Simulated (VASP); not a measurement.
Method: PBE GGA, VASP's PBE PAW potentials (set 64) (plane waves; VASP 6.6.1).

VASP input:

### POSCAR
```
HgSe
1.0
  0.0000000000   3.1346522976   3.1346522976
  3.1346522976   0.0000000000   3.1346522976
  3.1346522976   3.1346522976   0.0000000000
Hg Se
1 1
Cart
  6.2693045952   6.2693045952   6.2693045952
  1.5673261488   1.5673261488   1.5673261488
```

**INCAR**
```
SYSTEM = HgSe
PREC = Accurate; ENCUT = 480; LREAL = .FALSE.
LASPH = .TRUE.
EDIFF = 1E-7; NELM = 100; ALGO = Normal
LMAXMIX = 6
ISMEAR = 1; SIGMA = 0.1
GGA = PE
IBRION = 2; NSW = 40; ISIF = 3
EDIFFG = -0.01; PSTRESS = 50
LWAVE = .FALSE.; LCHARG = .FALSE.
```

### KPOINTS
```
Automatic mesh
0
Gamma
10 10 10
0 0 0
```

POTCAR, in this order: Hg Se (PBE.64 set). Program: vasp_std.

Output of the run:

OSZICAR:
```
       N       E                     dE             d eps       ncg     rms          rms(c)
DAV:   1     0.107206114203E+03    0.10721E+03   -0.82231E+03  1230   0.115E+03
DAV:   2     0.308051880348E+00   -0.10690E+03   -0.10166E+03  1362   0.268E+02
DAV:   3    -0.436799191603E+01   -0.46760E+01   -0.46525E+01  1482   0.576E+01
DAV:   4    -0.439380278976E+01   -0.25811E-01   -0.25808E-01  1322   0.441E+00
DAV:   5    -0.439395665113E+01   -0.15386E-03   -0.15386E-03  1437   0.322E-01    0.676E+00
DAV:   6    -0.409782688585E+01    0.29613E+00   -0.62778E-01  1762   0.118E+01    0.539E+00
DAV:   7    -0.408982946641E+01    0.79974E-02   -0.11953E-01  1302   0.281E+00    0.253E+00
DAV:   8    -0.408917449743E+01    0.65497E-03   -0.13778E-02  1307   0.166E+00    0.194E-01
DAV:   9    -0.408902304257E+01    0.15145E-03   -0.20512E-03  1422   0.694E-01    0.693E-02
DAV:  10    -0.408902768257E+01   -0.46400E-05   -0.19609E-04  1287   0.199E-01    0.332E-02
DAV:  11    -0.408904508040E+01   -0.17398E-04   -0.53520E-05  1287   0.833E-02    0.124E-02
DAV:  12    -0.408904271930E+01    0.23611E-05   -0.11698E-05  1348   0.502E-02    0.517E-03
DAV:  13    -0.408904301739E+01   -0.29809E-06   -0.17548E-06  1272   0.891E-03    0.318E-03
DAV:  14    -0.408904292874E+01    0.88648E-07   -0.13266E-07  1065   0.397E-03
   1 F= -.21665819E+01 E0= -.21666448E+01  d E =-.216658E+01
       N       E                     dE             d eps       ncg     rms          rms(c)
DAV:   1    -0.735410021641E+01   -0.32651E+01   -0.66310E+01  1307   0.100E+02    0.118E+01
DAV:   2    -0.413849308542E+01    0.32156E+01   -0.93806E+00  1297   0.465E+01    0.310E+00
DAV:   3    -0.391813646206E+01    0.22036E+00   -0.82970E-01  1267   0.817E+00    0.270E+00
DAV:   4    -0.389902944685E+01    0.19107E-01   -0.43597E-02  1292   0.178E+00    0.120E+00
DAV:   5    -0.389717330437E+01    0.18561E-02   -0.47416E-03  1457   0.888E-01    0.629E-01
DAV:   6    -0.389754603462E+01   -0.37273E-03   -0.23987E-03  1342   0.515E-01    0.621E-02
DAV:   7    -0.389758154339E+01   -0.35509E-04   -0.17150E-04  1497   0.168E-01    0.445E-02
DAV:   8    -0.389759558292E+01   -0.14040E-04   -0.23930E-05  1302   0.332E-02    0.888E-03
DAV:   9    -0.389759563942E+01   -0.56501E-07   -0.37037E-06  1576   0.250E-02    0.306E-03
DAV:  10    -0.389759613863E+01   -0.49921E-06   -0.98261E-07  1292   0.844E-03    0.120E-03
DAV:  11    -0.389759625250E+01   -0.11387E-06   -0.98368E-08  1087   0.392E-03    0.527E-04
DAV:  12    -0.389759625233E+01    0.16666E-09   -0.11430E-08   671   0.861E-04
   2 F= -.22297610E+01 E0= -.22298343E+01  d E =-.631791E-01
       N       E                     dE             d eps       ncg     rms          rms(c)
DAV:   1    -0.438546251835E+01   -0.48787E+00   -0.79249E+00  1267   0.373E+01    0.531E+00
DAV:   2    -0.405759716552E+01    0.32787E+00   -0.74945E-01  1272   0.135E+01    0.201E+00
DAV:   3    -0.401797465814E+01    0.39623E-01   -0.95956E-02  1282   0.352E+00    0.196E+00
DAV:   4    -0.401215818590E+01    0.58165E-02   -0.10024E-02  1262   0.804E-01    0.326E-01
DAV:   5    -0.401166270077E+01    0.49549E-03   -0.17917E-03  1417   0.645E-01    0.759E-02
DAV:   6    -0.401168656884E+01   -0.23868E-04   -0.26807E-04  1282   0.161E-01    0.255E-02
DAV:   7    -0.401169682477E+01   -0.10256E-04   -0.11629E-05  1432   0.280E-02    0.143E-02
DAV:   8    -0.401169804948E+01   -0.12247E-05   -0.12297E-06  1317   0.113E-02    0.181E-03
DAV:   9    -0.401169830968E+01   -0.26021E-06   -0.19215E-07  1382   0.412E-03    0.135E-03
DAV:  10    -0.401169828523E+01    0.24457E-07   -0.72295E-08   896   0.261E-03
   3 F= -.22592543E+01 E0= -.22593248E+01  d E =-.926724E-01
```

**OUTCAR**
```
------------------------ aborting loop because EDIFF is reached ----------------------------------------
  FORCE on cell =-STRESS in cart. coord.  units (eV):
  Direction    XX          YY          ZZ          XY          YZ          ZX
  --------------------------------------------------------------------------------------
  Total        1.7481470      1.7481470      1.7481470      0.0000000      0.0000000     -0.0000000
  in kB       49.8774014     49.8774014     49.8774014      0.0000000      0.0000000     -0.0000000
  external PRESSURE =      -0.1225986 kB  Pullay stress =      50.0000000 kB
  volume of cell :       56.15
      direct lattice vectors                 reciprocal lattice vectors
    -0.000000000  3.039379352  3.039379352    -0.164507270  0.164507270  0.164507270
     3.039379352  0.000000000  3.039379352     0.164507270 -0.164507270  0.164507270
     3.039379352  3.039379352  0.000000000     0.164507270  0.164507270 -0.164507270
  FREE ENERGIE OF THE ION-ELECTRON SYSTEM (eV)
  ---------------------------------------------------
  free  energy   TOTEN  =        -4.0116982852 eV

  energy  without entropy=       -4.0119098609  energy(sigma->0) =       -4.01176881
  enthalpy is  TOTEN    =        -2.2592543042 eV   P V=        1.7524439810

 reached required accuracy - stopping structural energy minimisation
```
(Selected blocks of OUTCAR.)

File CONTCAR:
```
HgSe
   1.00000000000000
    -0.0000000000000000    3.0393793524866912    3.0393793524866912
     3.0393793524866912    0.0000000000000000    3.0393793524866912
     3.0393793524866912    3.0393793524866912    0.0000000000000000
  Hg              Se
     1     1
Direct
     0.0000000000000000    0.0000000000000000    0.0000000000000000
     0.2500000000000000    0.2500000000000000    0.2500000000000000
```

Energy and stress use the plane-wave basis of the starting cell.

The compound is HgSe in the zinc blende structure. This run relaxes it under an external pressure of 5 GPa. Symmetry was kept, so distortions that lower it aren't found.
